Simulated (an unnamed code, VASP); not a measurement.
# TaNiGe2TeP4Se (1T-NiSeTe under TaGe2P4, AB): VASP beside the unnamed code

Wanted: the spread between two codes on one cell, functional and k mesh. The structure shown is the end of the unnamed-code relaxation below.

Program: the unnamed code. Level of theory: plane waves, with VASP 6.6.1 beside it; PBE with D3(BJ). Results are calculated unless marked as measured.

**1. Set-up**

The cell holds 10 atoms: 1 Te, 1 Ni, 1 Se, 4 P, 2 Ge and 1 Ta. Its edges and angles: a = 3.585 Å, b = 3.585 Å, c = 59.996 Å, α = 90.0°, β = 90.0°, γ = 120.0°. Vacuum lies along c.

**2. The unnamed code: relaxation, PBE with D3(BJ)**

The unnamed code runs on its default PAW (the set named soft_2) files.

This run makes the geometry at which the two programs are then compared.

Contents of input.yaml:

```yaml
crystal:
  lattice:
    - [3.6225, 0.0, 0.0]
    - [-1.81125, 3.1371770252, 0.0]
    - [0.0, 0.0, 59.9962368894]
  atoms:
    - { symbol: Te, position: [0.6666666667, 0.3333333333, 0.3791904489] }
    - { symbol: Ni, position: [0.0, 0.0, 0.4018784298] }
    - { symbol: Se, position: [0.3333333333, 0.6666666667, 0.4183743092] }
    - { symbol: P, position: [0.3333333333, 0.6666666667, 0.4708776021] }
    - { symbol: Ge, position: [0.6666666667, 0.3333333333, 0.483437878] }
    - { symbol: P, position: [0.6666666667, 0.3333333333, 0.5201068445] }
    - { symbol: Ta, position: [0.3333333333, 0.6666666667, 0.5458435766], spin: 1.0 }
    - { symbol: P, position: [0.6666666667, 0.3333333333, 0.5715803087] }
    - { symbol: Ge, position: [0.6666666667, 0.3333333333, 0.6082492752] }
    - { symbol: P, position: [0.3333333333, 0.6666666667, 0.6208095511] }
  periodic: [true, true, false]
magnetization:
  spin_polarized: true
kpoints:
  mp_grid: { grid: [12, 12, 1] }
hamiltonian:
  xc: pbe
  dispersion: d3bj
scf:
  occupations: { method: fermi_dirac, width: 0.05 }
  convergence: { dr2_threshold: 1.0e-09 }
relax:
  f_tol: 0.004
  max_steps: 90
  cell: {}
output:
  write_potential: true
  write_density: true
  volumetric_format: npy
```

Launch:

```sh
$ dft run input.yaml --threads 4 --pin off --max-ram 12288MiB --backend cpu --events-out ev --progress --plain --runs-dir out
```

Numbers of over 12 decimals in the logs are rounded to 6 here.

The program printed:

```text
Warning: relax.cell: scf.convergence.dr2_threshold = 1e-9 eV is looser than the 1.66648440355e-10 eV advised for a relaxation that steers and ends on the stress (1e-10 eV for each atom of the cell: 10, times the square of relax.cell.stress_2d_tol = 0.05 N/m over 24.5 Å (the atoms' height at the walk's start and 5 Å past either face), 2.041e-2 GPa, over a crystal's default 0.05). What an SCF threshold leaves in a stress goes as its square root, and in the free energy as the threshold itself, and one threshold admits the most on a small cell: [figures from the program's tests cut] Set scf.convergence.dr2_threshold to 1.66648440355e-10 eV or tighter. [rest of the remark cut]
Engine: dft, aarch64-unknown-linux-gnu
Pseudopotentials: kind: paw
Pseudopotential: Te, paw, valence charge 16, recommended cutoff 420 eV (normal), Te.paw
Pseudopotential: Ni, paw, valence charge 18, recommended cutoff 420 eV (normal), Ni.paw
Pseudopotential: Se, paw, valence charge 16, recommended cutoff 420 eV (normal), Se.paw
Pseudopotential: P, paw, valence charge 5, recommended cutoff 420 eV (normal), P.paw
Pseudopotential: Ge, paw, valence charge 14, recommended cutoff 420 eV (normal), Ge.paw
Pseudopotential: Ta, paw, valence charge 13, recommended cutoff 420 eV (normal), Ta.paw
Functional definition: PBE
  parameter kappa = 0.804
  parameter beta = 0.066725
  exchange = pbe_x(kappa = kappa, mu = beta*pi^2/3)
  correlation = pbe_c(beta = beta)
Crystal: 10 atoms, lattice volume = 681.823 Å³
Basis set: ecut = 420 eV, 13137 PW (Γ), exchange–correlation on 50×50×810 points (8 copies of the dense FFT grid, shifted against one another)
Bands: 68, of which v1, the nominal top of the filled ones, is band 56 counted from 1 (55 counted from 0)
Symmetry: 6 space group operations
Space group: P3m1 (ITA 156), of the structure as read, at distance tolerance 8.8e-5 Å
Magnetic group: BNS 156.49 (UNI 1279), of the structure as read, at distance tolerance 8.8e-5 Å
k-points: 19 of 144 (time reversal used)
Non-local potential: Te, projectors of the file, l = 0: 2, l = 1: 2, l = 2: 2, l = 3: 2
Non-local potential: Ni, projectors of the file, l = 0: 3, l = 1: 2, l = 2: 3, l = 3: 1
Non-local potential: Se, projectors of the file, l = 0: 2, l = 1: 2, l = 2: 3, l = 3: 1
Non-local potential: P, projectors of the file, l = 0: 2, l = 1: 2, l = 2: 2
Non-local potential: Ge, projectors of the file, l = 0: 2, l = 1: 2, l = 2: 3, l = 3: 1
Non-local potential: Ta, projectors of the file, l = 0: 3, l = 1: 2, l = 2: 2, l = 3: 1
PAW form: soft (Blöchl's): semilocal exchange-correlation on the pseudo side does not see the compensation charge
PAW one-centre angular grid: Te, 590 points (default); XC on 64 Gauss nodes
PAW one-centre angular grid: Ni, 590 points (default); XC on 64 Gauss nodes
PAW one-centre angular grid: Se, 590 points (default); XC on 64 Gauss nodes
PAW one-centre angular grid: P, 110 points (default); XC on 64 Gauss nodes
PAW one-centre angular grid: Ge, 590 points (default); XC on 64 Gauss nodes
PAW one-centre angular grid: Ta, 590 points (default); XC on 64 Gauss nodes
Initial density: superposition of atomic densities (neutral atoms: chi_scale 0, normalization atom)
Starting moments: Σ|m| = 1 μB on 1 of 10 sites
Initial wavefunctions: pseudopotential atomic-orbital guess
Functional: x = pbe(κ = 0.804, μ = 0.219515), c = pbe(β = 0.066725)
SCF iter   1: F=—  HF=-39837.457198 eV  |F-HF|=—  |Δ(HF+E_count)|=         —  Δρ=1.30e-2 (↑1.30e-2 ↓1.29e-2)  dr2=3.89e1  dr2_m=5.91e-2  M=0.223 μB ∫|m|=0.545 μB  β_m=0.30  ethr=3.10e-3  ⟨swp⟩=13.5  Hψ=15808  notcnv=0  defer=30
Mixer restart at iter 1: flushing history
preconditioner: auto → LDOS  [metal: Δε(μ)=0.035 eV  Ē_g=8.273 eV  σ=0.050 eV  W_gap=0.17  n_scr=68 (ndim 8)  ℏωp=10.5 eV  f_vac=0.692  D(μ)=2.55/eV (n_scr^D=14)]
spin=Collinear: LDOS preconditioning applied to the charge; magnetization (m = ρ↑ − ρ↓) channel mixes plain (no charge-response kernel on spin).
SCF iter   2: F=—  HF=-39836.938749 eV  |F-HF|=—  |Δ(HF+E_count)|=   5.18e-1  Δρ=8.48e-3 (↑8.48e-3 ↓8.29e-3)  dr2=1.50e1  dr2_m=2.63e-2  M=0.310 μB ∫|m|=0.524 μB  β_m=0.48  ethr=3.10e-3  ⟨swp⟩=3.4  Hψ=4140  notcnv=0  defer=159
SCF iter   3: F=—  HF=-39837.413745 eV  |F-HF|=—  |Δ(HF+E_count)|=   4.75e-1  Δρ=1.98e-3 (↑1.98e-3 ↓1.83e-3)  dr2=5.90e-1  dr2_m=3.77e-3  M=0.315 μB ∫|m|=0.453 μB  β_m=0.61  ethr=3.10e-3  ⟨swp⟩=3.6  Hψ=4445  notcnv=0  defer=159
[...]
WARN: The output density's exchange-correlation potential varies sharply where the density is thin. Do not read a vacuum level from v_tot or v_xc, or from such a field of the output density. On a cell that repeats whose density bears no net charge and no dipole along the vacuum's axis use v_es (v_loc + v_h of the components); under efield.dipole_correction with no amplitude use v_es + v_field, which holds any externa [...]
SCF converged after 11 iterations
an eigenvalue changed by more than its tolerance at an iteration that met the thresholds in force, so the SCF went on 3 times, its first undamped step at iteration 8: the last check found none over its tolerance
Magnetization: 0.0000 μB (55.5000 up, 55.5000 down)
Absolute magnetization: 0.0000 μB (∫|ρ↑−ρ↓|, with the PAW one-centre terms)
Spin contamination: 0.0000 ħ² per cell (⟨S²⟩ above its minimum at these occupations)
Per-site moments (μB) at R_I (Å): [(-1.275566758157328e-9, 1.043134), (1.5758277133235274e-9, 0.988267), (-3.8994841542967594e-9, 0.988267), (-1.8695460757930337e-10, 0.963629), (1.987919896562894e-9, 0.962462), (-4.425926588549378e-9, 0.962462), (7.85625358837163e-8, 1.032700), (-2.4404158125306047e-9, 0.960559), (2.918242824528961e-9, 0.960559), (3.481710449529449e-9, 0.961555)]
Free energy (F): -39839.104998 eV
Harris-Foulkes:  -39839.104998 eV  (|F-HF|=1.24e-10)
Internal energy: -39839.069854 eV  (E = F + TS)
E sigma→0 (E₀):  -39839.087426 eV
Entropy (-TS):   -0.035144 eV (-3.514 meV/atom)
Fermi energy:    -4.888788 eV
--- Per-component energies (eV) ---
  E_band       = -3100.944270
  E_kinetic    = 1453.198657
  E_local      = -918922.568492  (includes V_loc(G=0)·N_el)
  E_nonlocal   = 720.389603
  E_hartree    = 457998.425961
  E_xc         = -929.226629
  E_vxc        = -888.481945  (∫ρ·V_xc dr)
  E_paw        = -22920.157603  (= ΣΔE_a)
  E_vpaw       = -1460.336814  (= ΣTr[D̂ρ^β])
  E_aug_tail   = 0.000588  (compensation charges beyond the density's cutoff)
  E_ewald      = 442764.385656
  E_disp       = -3.517595  (pairwise vdW)
  E_smearing   = -0.035144  (= −TS)
  E_closure    = -0.000000  (closes the sum)
  Σ components = -39839.104998   (vs F -39839.104998, Δ=0.00e0)
--- Forces (eV/Å), atoms counted from 1 ---
  atom   1  Te     0.00000000     0.00000000     0.00051345
  atom   2  Ni     0.00000000    -0.00000000     0.00071924
  atom   3  Se    -0.00000000     0.00000000    -0.00099197
  atom   4  P      0.00000000    -0.00000000    -0.00034587
  atom   5  Ge     0.00000000     0.00000000     0.00023040
  atom   6  P      0.00000000    -0.00000000    -0.00052073
  atom   7  Ta     0.00000000    -0.00000000    -0.00084610
  atom   8  P      0.00000000    -0.00000000     0.00109161
  atom   9  Ge    -0.00000000     0.00000000    -0.00053479
  atom  10  P      0.00000000    -0.00000000     0.00068441
  max |Σ_I F_I| component: 3.57e-7 eV/Å
--- 2D stress c σ (N/m, compression-positive) ---
       -0.014993       0.000000       0.000000
        0.000000      -0.014993      -0.000000
        0.000000      -0.000000      -0.000000
  P = ½ c Tr σ = -0.0150 N/m
--- Band table (eV; the first three rows and the last of 38) ---
  k-point 0 ↑: bands = [... 52 lower, -5.1085, -4.6600, -4.6600, -4.1988, -3.0067, -3.0067, -2.8324, -2.3376, ... 8 higher]
  k-point 1 ↑: bands = [... 52 lower, -5.2010, -4.9547, -4.7985, -4.2014, -3.5340, -3.0857, -2.4520, -2.0900, ... 8 higher]
  k-point 2 ↑: bands = [... 52 lower, -5.8220, -5.1730, -5.0212, -4.5056, -4.3505, -3.2447, -2.7171, -2.4386, ... 8 higher]
  k-point 18 ↓: bands = [... 52 lower, -6.6713, -6.2504, -5.7515, -4.7331, -4.3101, -4.0960, -3.3895, -3.2900, ... 8 higher]
  the weakly bound empty levels are not read free of the cell's end (no_gap_told)
--- Relaxed structure (8 steps of the walk, 8 accepted, 1 SCFs on fresh bases) ---
  F+E_penalty+E_count = -39839.10499831 eV   max|allowed force component| = 1.092e-3 eV/Å   (the final SCF, on the basis selected at the relaxed cell)
  cell:  # Å, volume = 667.7431 Å³
    - [3.584903, 0, 0]
    - [-1.792451, 3.104617, 0]
    - [0, 0, 59.9962368894]
  atoms:
    - { symbol: Te, position: [0.666667, 0.333333, 0.372022] }
    - { symbol: Ni, position: [-3.4813967007497256e-17, -2.6195750954853187e-17, 0.396239] }
    - { symbol: Se, position: [0.333333, 0.666667, 0.416351] }
    - { symbol: P, position: [0.333333, 0.666667, 0.467401] }
    - { symbol: Ge, position: [0.666667, 0.333333, 0.485455] }
    - { symbol: P, position: [0.666667, 0.333333, 0.524345] }
    - { symbol: Ta, position: [0.333333, 0.666667, 0.547821] }
    - { symbol: P, position: [0.666667, 0.333333, 0.571738] }
    - { symbol: Ge, position: [0.666667, 0.333333, 0.610551] }
    - { symbol: P, position: [0.333333, 0.666667, 0.628425] }
```

Elapsed: 11 min, on 4 threads of Arm Neoverse V1, shared host; peak memory 2.3 GiB.

The column dr2 measures how far the density is from self-consistency, as an energy; F and HF (Harris–Foulkes) agree once it is small.

[end of part 1 of 2]

[Lines on the potential files, build, host, timing and source positions are cut from VASP's logs without a mark.]

[Logs are printed without paths, hosts, clocks, repeated set-up lines and the standing remarks that a program may print on its own settings, such as how far it seeks lower states.]

[Hosts, paths, dates, database ids (printed as entryN), source tags and the programs' standing remarks are cut or masked in the printed files.]

[VASP runs that did not converge can be left out without a line of their own.]
